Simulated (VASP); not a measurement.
# Ta2CF2 in VASP: a series of runs

Runs on Ta2CF2. Level: PBE+D3(BJ). Tasks: single point.

Everything below comes from runs of VASP 6.6.1. Logs are shortened: lines on timing, memory, paths and dates and some standing lists are left out, and cuts for length are marked.

## 1. Starting point

The cell holds a slab with vacuum, 5 atoms: a = 2.980 Å, b = 2.980 Å, c = 34.000 Å, α = 90.00°, β = 90.00°, γ = 120.00°.

The cell was built by a generator and needn't be a form met in nature.

## 2. Single point, PBE+D3(BJ)

Contents of INCAR:

```
ALGO     = Fast           # electronic algorithm
DIPOL    = 0.5 0.5 0.500
EDIFF    = 1E-6           # SCF threshold, eV
ENCUT    = 520            # plane-wave cutoff, eV
GGA      = PE             # functional
IDIPOL   = 3            
ISIF     = 2              # what is computed and relaxed
ISMEAR   = 0              # smearing method
IVDW     = 12             # dispersion correction
LASPH    = True           # aspherical terms in the spheres
LCHARG   = False          # write CHGCAR
LDIPOL   = True         
LREAL    = False          # projectors in reciprocal space
LWAVE    = False          # write WAVECAR
NBANDS   = 28             # bands
NELM     = 60             # most SCF steps
PREC     = Accurate       # precision mode
SIGMA    = 0.1            # smearing width, eV
```

Contents of KPOINTS:

```
k-points
0
Gamma
  9 9 1
```

Contents of POSCAR:

```
Ta2CF2
1.0
    2.9804344180      0.0000000000      0.0000000000
   -1.4902172090      2.5811319203      0.0000000000
    0.0000000000      0.0000000000     34.0000000000
Ta C F
2 1 2
Direct
    0.3333333333      0.6666666667      0.5395631175
    0.6666666667      0.3333333333      0.4604368825
    0.0000000000      0.0000000000      0.5000000000
    0.0000000000      0.0000000000      0.5821013375
    0.0000000000      0.0000000000      0.4178986625
```

Potentials or basis: VASP PAW PBE potentials, release 64 (Ta_pv, C, F).

Command:

```sh
$ cat potpaw_PBE.64/Ta_pv/POTCAR potpaw_PBE.64/C/POTCAR potpaw_PBE.64/F/POTCAR > POTCAR
$ mpirun -np 1 vasp_std > vasp.out
```

OUTCAR:

```text
EDIFF = 1E-6
   ENCUT = 520
   GGA = PE
   ISIF = 2
   ISMEAR = 0
   IVDW = 12
   LASPH = True
   LREAL = False
   NELM = 60
   PREC = Accurate
 IVDW          = 12

 ion  position               nearest neighbor table
   1  0.333  0.667  0.540-   3 2.18   3 2.18   3 2.18   4 2.25   4 2.25   4 2.25   2 3.19   2 3.19
                             2 3.19
   2  0.667  0.333  0.460-   3 2.18   3 2.18   3 2.18   5 2.25   5 2.25   5 2.25   1 3.19   1 3.19
                             1 3.19
   3  0.000  0.000  0.500-   1 2.18   2 2.18   1 2.18   2 2.18   2 2.18   1 2.18
   4  0.000  0.000  0.582-   1 2.25   1 2.25   1 2.25
   5  0.000  0.000  0.418-   2 2.25   2 2.25   2 2.25

  LATTYP: Found a hexagonal cell.
 ALAT       =     2.9804344180
 C/A-ratio  =    11.4077329783

  Lattice vectors:

 A1 = (   2.9804344180,   0.0000000000,   0.0000000000)
 A2 = (  -1.4902172090,   2.5811319203,   0.0000000000)
 A3 = (   0.0000000000,   0.0000000000,  34.0000000000)

Analysis of symmetry for initial positions (statically):
=====================================================================
 Subroutine PRICEL returns:
 Original cell was already a primitive cell.

 Routine SETGRP: Setting up the symmetry group for a
 hexagonal supercell.

 Subroutine GETGRP returns: Found 12 space group operations
 (whereof 12 operations were pure point group operations)
 out of a pool of 24 trial point group operations.

The static configuration has the point symmetry D_3d.

Analysis of symmetry for dynamics (positions and initial velocities):
=====================================================================
 Subroutine PRICEL returns:
 Original cell was already a primitive cell.

 Routine SETGRP: Setting up the symmetry group for a
 hexagonal supercell.

 Subroutine GETGRP returns: Found 12 space group operations
 (whereof 12 operations were pure point group operations)
 out of a pool of 24 trial point group operations.

The dynamic configuration has the point symmetry D_3d.

 Subroutine INISYM returns: Found 12 space group operations
 (whereof 12 operations are pure point group operations),
 and found     1 'primitive' translations

----------------------------------------------------------------------------------------

                                     Primitive cell

  volume of cell :     261.5584

  direct lattice vectors                    reciprocal lattice vectors
     2.980434418  0.000000000  0.000000000     0.335521558  0.193713462  0.000000000
    -1.490217209  2.581131920  0.000000000     0.000000000  0.387426924  0.000000000
     0.000000000  0.000000000 34.000000000     0.000000000  0.000000000  0.029411765

  length of vectors
     2.980434418  2.980434418 34.000000000     0.387426924  0.387426924  0.029411765

  position of ions in fractional coordinates (direct lattice)
     0.333333333  0.666666667  0.539563118
     0.666666667  0.333333333  0.460436882
     0.000000000  0.000000000  0.500000000
     0.000000000  0.000000000  0.582101337
     0.000000000  0.000000000  0.417898663

  ion indices of the primitive-cell ions
   primitive index   ion index
                 1           1
                 2           2
                 3           3
                 4           4
                 5           5

----------------------------------------------------------------------------------------

 KPOINTS: k-points

Automatic generation of k-mesh.
 Grid dimensions read from file:
 generate k-points for:    9    9    1

 Generating k-lattice:

  Cartesian coordinates                     Fractional coordinates (reciprocal lattice)
     0.037280173  0.021523718  0.000000000     0.111111111  0.000000000  0.000000000
     0.000000000  0.043047436  0.000000000     0.000000000  0.111111111  0.000000000
     0.000000000  0.000000000  0.029411765     0.000000000  0.000000000  1.000000000

  Length of vectors
     0.043047436  0.043047436  0.029411765

  Shift w.r.t. Gamma in fractional coordinates (k-lattice)
     0.000000000  0.000000000  0.000000000

 Subroutine IBZKPT returns following result:
 ===========================================

 Found     12 irreducible k-points:

 Following reciprocal coordinates:
            Coordinates               Weight
  0.000000  0.000000  0.000000      1.000000
  0.111111 -0.000000  0.000000      6.000000
  0.222222  0.000000  0.000000      6.000000
  0.333333  0.000000  0.000000      6.000000
  0.444444  0.000000  0.000000      6.000000
  0.111111  0.111111  0.000000      6.000000
  0.222222  0.111111  0.000000     12.000000
  0.333333  0.111111  0.000000     12.000000
  0.444444  0.111111  0.000000      6.000000
  0.222222  0.222222  0.000000      6.000000
  0.333333  0.222222  0.000000     12.000000
  0.333333  0.333333  0.000000      2.000000
   k-points           NKPTS =     12   k-points in BZ     NKDIM =     12   number of bands    NBANDS=     28
   number of dos      NEDOS =    301   number of ions     NIONS =      5
   total plane-waves  NPLWV = 147456
   dimension x,y,z NGX =    24 NGY =   24 NGZ =  256
   dimension x,y,z NGXF=    48 NGYF=   48 NGZF=  512
   ions per type =               2   1   2
   NGX,Y,Z   is equivalent  to a cutoff of  13.39, 13.39, 12.52 a.u.
   NGXF,Y,Z  is equivalent  to a cutoff of  26.77, 26.77, 25.03 a.u.
 SYSTEM =  unknown system
   PREC   = accura    normal or accurate (medium, high low for compatibility)
   ISTART =      0    job   : 0-new  1-cont  2-samecut
   ICHARG =      2    charge: 1-file 2-atom 10-const
   ISPIN  =      1    spin polarized calculation?
   LNONCOLLINEAR =      F non collinear calculations
   LSORBIT =      F    spin-orbit coupling
   LASPH  =      T    aspherical Exc in radial PAW
   ENCUT  =  520.0 eV  38.22 Ry    6.18 a.u.   5.54  5.54 63.22*2*pi/ulx,y,z
   NELM   =     60;   NELMIN=  2; NELMDL= -5     # of ELM steps
   EDIFF  = 0.1E-05   stopping-criterion for ELM
   LREAL  =      F    real-space projection
   EDIFFG = 0.1E-04   stopping-criterion for IOM
   NSW    =      0    number of steps for IOM
   IBRION =     -1    ionic relax: 0-MD 1-quasi-New 2-CG
   NFREE  =      0    steps in history (QN), initial steepest desc. (CG)
   ISIF   =      2    stress and relaxation
   ISYM   =      2    0-nonsym 1-usesym 2-fastsym
   POTIM  = 0.5000    time-step for ionic-motion
   TEBEG  =    0.0;   TEEND  =   0.0 temperature during run
   PSTRESS=    0.0 pullay stress
   NELECT =      40.0000    total number of electrons
   NUPDOWN=      -1.0000    fix difference up-down
   EMIN   =  10.00;   EMAX   =-10.00  energy-range for DOS
   EFERMI =   0.00;   METHOD = LEGACY
   ISMEAR =     0;   SIGMA  =   0.10  broadening in eV -4-tet -1-fermi 0-gaus
   EFERMI_NEDOS =   21; number of points for ismear=-14 and -15
   IALGO  =     68    algorithm
   IMIX   =      4    mixing-type and parameters
     AMIX     =   0.40;   BMIX     =  1.00
     AMIX_MAG =   1.60;   BMIX_MAG =  1.00
  volume/ion in A,a.u.               =      52.31       353.02
  Fermi-wavevector in a.u.,A,eV,Ry     =   0.875465  1.654388 10.428026  0.766438
  Thomas-Fermi vector in A             =   1.995139
   LORBIT       =      0    0 simple, 1 ext, 2 COOP (PROOUT), +10 PAW based schemes
   GGA     = PE    functional components
   LHFCALC =     F    Hartree Fock is set to
   AEXX    =    0.0000 exact exchange contribution
   IVDW    =    12    specifies the selected vdW correction
   LEPSILON=     F    determine dielectric tensor
   LRPA    =     F    only Hartree local field effects (RPA)
 non-spin polarized calculation
 RMM-DIIS sequential band-by-band and
 Gauss-broadening in eV      SIGMA  =   0.10
  energy-cutoff  :      520.00
  volume of cell :      261.56
 maximum number of plane-waves:      7135
 NGX is ok and might be reduce to    24
   NGX = 11   NGY = 11   NGZ =127

 dipolmoment           0.000000      0.000000      0.000000 electrons x Angstroem

 number of electron      40.0000004 magnetization

 dipolmoment           0.000000      0.000000     -0.000000 electrons x Angstroem

 Free energy of the ion-electron system (eV)
  ---------------------------------------------------
  ext. energy  EPLUGINS =         0.00000000
  ---------------------------------------------------
  free energy    TOTEN  =       -44.22816138 eV

  energy without entropy =      -44.22367553  energy(sigma->0) =      -44.22591845

 E-fermi :  -1.5026     XC(G=0):  -2.9574

 val. band max:       -1.5616098496   @ k =   0.1111  -0.0000   0.0000
 cond. band min:      -1.3872940985   @ k =   0.4444   0.0000   0.0000
 fundamental gap:      0.1743157511
 Fermi energy:        -1.5025605179

 k-point     1 :       0.0000    0.0000    0.0000
  band No.  band energies     occupation
      1     -37.7758      2.00000
      2     -37.4344      2.00000
      3     -36.8073      2.00000
      4     -36.8073      2.00000
      5     -36.7835      2.00000
      6     -36.7835      2.00000
[... 20 lines left out ...]
     27       0.6845      0.00000
     28       0.9484      0.00000

 k-point     2 :       0.1111   -0.0000    0.0000
  band No.  band energies     occupation
      1     -37.7443      2.00000
      2     -37.4232      2.00000
      3     -36.9180      2.00000
      4     -36.8930      2.00000
      5     -36.8352      2.00000
      6     -36.8028      2.00000
[... 20 lines left out ...]
     27       0.9607      0.00000
     28       2.0351      0.00000

 k-point     3 :       0.2222    0.0000    0.0000
  band No.  band energies     occupation
      1     -37.6628      2.00000
      2     -37.4084      2.00000
      3     -37.1872      2.00000
      4     -37.1490      2.00000
      5     -36.9022      2.00000
      6     -36.8546      2.00000
[... 244 lines left out ...]
      3     -37.4127      2.00000
      4     -37.3450      2.00000
      5     -37.2092      2.00000
      6     -37.1781      2.00000
[... 20 lines left out ...]
     27       3.9385      0.00000
     28       4.7576      0.00000

 k-point    12 :       0.3333    0.3333    0.0000
  band No.  band energies     occupation
      1     -37.5210      2.00000
      2     -37.4567      2.00000
      3     -37.4567      2.00000
      4     -37.4230      2.00000
      5     -37.2835      2.00000
      6     -37.2835      2.00000
[... 20 lines left out ...]
     27       4.1049      0.00000
     28       6.0692      0.00000

------------------------ aborting loop because EDIFF is reached ----------------------------------------

 vacuum level on the upper side and lower side of the slab       (xc-potential included)        -0.113        -0.113

 Edisp (eV)   -1.15436

 E8    (eV) :    -0.5525

  FORCE on cell =-STRESS in cart. coord.  units (eV):
  Direction    XX          YY          ZZ          XY          YZ          ZX
  --------------------------------------------------------------------------------------
  -------------------------------------------------------------------------------------
  Total       0.15538     0.15538     0.12145     0.00000    -0.00000     0.00000
  in kB       0.95176     0.95176     0.74396     0.00000    -0.00000     0.00000
  external pressure =        0.88 kB  Pullay stress =        0.00 kB

 VOLUME and BASIS-vectors are now :
 -----------------------------------------------------------------------------
  energy-cutoff  :      520.00
  volume of cell :      261.56
      direct lattice vectors                 reciprocal lattice vectors
     2.980434418  0.000000000  0.000000000     0.335521558  0.193713462  0.000000000
    -1.490217209  2.581131920  0.000000000     0.000000000  0.387426924  0.000000000
     0.000000000  0.000000000 34.000000000     0.000000000  0.000000000  0.029411765

 POSITION                                       TOTAL-FORCE (eV/Angst)
 -----------------------------------------------------------------------------------
     -0.00000      1.72075     18.34515         0.000000      0.000000      0.008354
      1.49022      0.86038     15.65485        -0.000000     -0.000000     -0.008354
      0.00000      0.00000     17.00000         0.000000      0.000000     -0.000000
      0.00000      0.00000     19.79145        -0.000000      0.000000      0.036463
      0.00000      0.00000     14.20855         0.000000      0.000000     -0.036463
 -----------------------------------------------------------------------------------
    total drift:                               -0.000000      0.000000      0.000000

  FREE ENERGIE OF THE ION-ELECTRON SYSTEM (eV)
  ---------------------------------------------------
  free  energy   TOTEN  =       -45.3825222816 eV

  energy  without entropy=      -45.3780364318  energy(sigma->0) =      -45.38027936

 vacuum level on the upper side and lower side of the slab         2.283         2.283
```

Run time: 1.9 min. Hardware: 1 thread of Intel Xeon Platinum 8375C at 2.90GHz (Ice Lake), shared host; peak memory 0.42 GiB.

What came out:

```
Free energy                : -45.3825 eV
Largest force              : 0.036 eV/Å
Band gap on the k mesh     : none (metal or under the smearing width)
Dispersion energy per atom : -0.231 eV
```

Forces on the atoms (eV/Å):
```
Ta   0.000  0.000  0.008
Ta   0.000  0.000 -0.008
C    0.000  0.000  0.000
F    0.000  0.000  0.036
F    0.000  0.000 -0.036
```

## 3. Single point, PBE+D3(BJ)

This run uses another cell than the first one, of 62.27 Å³/atom, 1.190 times its volume.

Contents of INCAR:

```
SYSTEM = Ta2CF2
  ALGO = Normal
  DIPOL = 0.5 0.5 0.500
  EDIFF = 1E-6
  ENCUT = 520
  GGA = PE
  IDIPOL = 3
  ISIF = 2
  ISMEAR = 0
  IVDW = 12
  LASPH = .TRUE.
  LCHARG = .FALSE.
  LDIPOL = .TRUE.
  LREAL = .FALSE.
  LWAVE = .FALSE.
  NBANDS = 28
  NELM = 60
  PREC = Accurate
  SIGMA = 0.1
```

Contents of KPOINTS:

```
k-points
0
G
  9 9 1
  0 0 0
```

Contents of POSCAR:

```
Ta2CF2
1.0
    3.2518000000      0.0000000000      0.0000000000
   -1.6259000000      2.8161414080      0.0000000000
    0.0000000000      0.0000000000     34.0000000000
Ta C F
2 1 2
Direct
    0.3333333333      0.6666666667      0.5385660534
    0.6666666667      0.3333333333      0.4614339466
    0.0000000000      0.0000000000      0.5000000000
    0.0000000000      0.0000000000      0.5684044530
    0.0000000000      0.0000000000      0.4315955470
```

Potentials or basis: VASP PAW PBE potentials, release 64 (Ta_pv, C, F).

Command:

```sh
$ cat potpaw_PBE.64/Ta_pv/POTCAR potpaw_PBE.64/C/POTCAR potpaw_PBE.64/F/POTCAR > POTCAR
$ mpirun -np 1 vasp_std > vasp.out
```

Wall time 1.8 min (1 thread of Intel Xeon Platinum 8375C at 2.90GHz (Ice Lake), shared host); peak memory 0.42 GiB.

It converged, with:

| Property | Result |
| --- | --- |
| Free energy | -42.3500 eV |
| Largest force | 5.030 eV/Å |
| Band gap on the k mesh | none (metal or under the smearing width) |
| Dispersion energy per atom | -0.199 eV |

Forces in eV/Å, atoms in the order of the input:
```
Ta   0.000  0.000 -4.390
Ta   0.000  0.000  4.390
C    0.000  0.000  0.000
F    0.000  0.000  5.030
F    0.000  0.000 -5.030
```

Levels at points of the mesh, in eV from the Fermi level:
```csv
k point,band 16,band 17,band 18,band 19,band 20,band 21,band 22,band 23,band 24,band 25
"(0.00, 0.00, 0.00)",-4.04,-3.80,-3.80,-0.23,0.03,0.13,0.13,0.27,0.86,0.86
```

The run has no spin-orbit coupling, so splittings on Ta are missing.

## 4. Single point, PBE+D3(BJ)

This run uses another cell than the first one, of 62.27 Å³/atom, 1.190 times its volume.

Contents of INCAR:

```
SYSTEM = Ta2CF2
  PREC = Accurate
  ENCUT = 520
  EDIFF = 1E-6
  ISMEAR = 0
  SIGMA = 0.1
  LREAL = .FALSE.
  LASPH = .TRUE.
  NELM = 100
  ALGO = Normal
  ISIF = 2
  LWAVE = .FALSE.
  LCHARG = .FALSE.
  LDIPOL = .TRUE.
  IDIPOL = 3
  DIPOL = 0.5 0.5 0.500
  GGA = PE
  IVDW = 12
  NBANDS = 28
```

Contents of KPOINTS:

```
Automatic mesh
0
G
  6 6 1
  0 0 0
```

POSCAR is that of step 3.

Command:

```sh
$ cat potpaw_PBE.64/Ta_pv/POTCAR potpaw_PBE.64/C/POTCAR potpaw_PBE.64/F/POTCAR > POTCAR
$ mpirun -np 1 vasp_std > vasp.out
```

It took 72 s on 1 thread of Intel Xeon Platinum 8375C at 2.90GHz (Ice Lake), shared host; peak memory 0.42 GiB.

Results (log left out):

* Free energy: -42.3847 eV
* Largest force: 4.991 eV/Å
* Band gap on the k mesh: none (metal or under the smearing width)
* Dispersion energy per atom: -0.199 eV

Forces on the atoms (eV/Å):
```
Ta   0.000  0.000 -4.398
Ta   0.000  0.000  4.398
C    0.000  0.000  0.000
F    0.000  0.000  4.991
F    0.000  0.000 -4.991
```

Levels at points of the mesh, in eV from the Fermi level:
| k point | band 16 | band 17 | band 18 | band 19 | band 20 | band 21 | band 22 | band 23 | band 24 | band 25 |
| --- | --- | --- | --- | --- | --- | --- | --- | --- | --- | --- |
| (0.00, 0.00, 0.00) | -4.02 | -3.78 | -3.78 | -0.20 | 0.07 | 0.14 | 0.14 | 0.31 | 0.88 | 0.88 |
| (0.50, 0.00, 0.00) | -6.14 | -3.86 | -3.19 | -2.64 | 0.42 | 1.59 | 1.63 | 1.95 | 1.96 | 2.71 |

Caveat: the k mesh is coarse (spacing up to 0.37 Å⁻¹), so the values aren't converged. Spin-orbit coupling is left out, which matters for the levels of Ta.

## 5. Overview

```tsv
cell	k mesh	mesh quality	gap on the mesh (eV)	largest force (eV/Å)
P-3m1, 52.31 Å³/atom	9 × 9 × 1	not flagged	none	0.04
P-3m1, 62.27 Å³/atom	9 × 9 × 1	not flagged	none	5.03
P-3m1, 62.27 Å³/atom	6 × 6 × 1	coarse	none	4.99
```

Alike in all rows: task single point; level PBE+D3(BJ); potentials or basis VASP PAW PBE potentials, release 64 (Ta_pv, C, F); no spin polarisation; cutoff (eV) 520; smearing gaussian 0.1 eV.

Caveats: some runs use coarse meshes.

Total energies depend on the potentials used, so only differences within one code and one set of settings carry meaning.
